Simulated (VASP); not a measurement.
Data:

```yaml
crystal:
  lattice:
    - [-3.20196, 3.20196, 3.20196]
    - [3.20196, -3.20196, 3.20196]
    - [3.20196, 3.20196, -3.20196]
  atoms:
    - { symbol: Cs, position: [0.00000, 0.00000, 0.00000] }
```

Computed with RPBE GGA, VASP's PBE PAW potentials (set 64) (plane waves; VASP 6.6.1). Run with 520 eV cut-off, 9×9×9 Γ-centred mesh, tetrahedra with Blöchl corrections, potentials Cs_sv.

Unless said otherwise, spin-orbit coupling is left out, though it shifts the bands of the heavy elements here.

Task: Tabulate the total density of states (states/eV per cell) against energy (eV; zero at the valence-band maximum or, without a gap, the Fermi level).

Result: 
```
E (eV)  DOS (states/eV)
------  ---------------
-9.91              0.00
-9.72              0.00
-9.43              0.00
-9.24              0.00
-9.05              0.00
-8.76              0.00
-8.56              0.00
-8.37              0.00
-8.08              0.00
-7.89              0.00
-7.60              0.00
-7.41              0.00
-7.22              0.00
-6.93              0.00
-6.74              0.00
-6.54              0.00
-6.26              0.00
-6.06              0.00
-5.87              0.00
-5.58              0.00
-5.39              0.00
-5.20              0.00
-4.91              0.00
-4.72              0.00
-4.43              0.00
-4.24              0.00
-4.04              0.00
-3.75              0.00
-3.56              0.00
-3.37              0.00
-3.08              0.00
-2.89              0.00
-2.70              0.00
-2.41              0.00
-2.22              0.00
-2.02              0.00
-1.74              0.00
-1.54              0.01
-1.25              0.32
-1.06              0.44
-0.87              0.57
-0.58              0.75
-0.39              0.90
-0.20              1.08
0.09               1.63
0.29               1.50
0.48               1.23
0.77               2.70
0.96               2.96
1.15               2.37
1.44               2.48
1.63               3.45
1.92               2.50
2.11               1.49
2.31               1.65
2.59               2.34
2.79               2.57
2.98               2.82
3.27               0.02
3.46               0.00
```
Only 8 bands were computed, so the fall to zero above 3 eV is where they end, not a gap, and the upper part of the table can lack states from higher bands.

Within 2 eV below the Fermi level the largest weight inside VASP's projection spheres is Cs s, then Cs p.

The compound is Cs in the bcc structure. It was relaxed first, which changed the volume by +16 %.
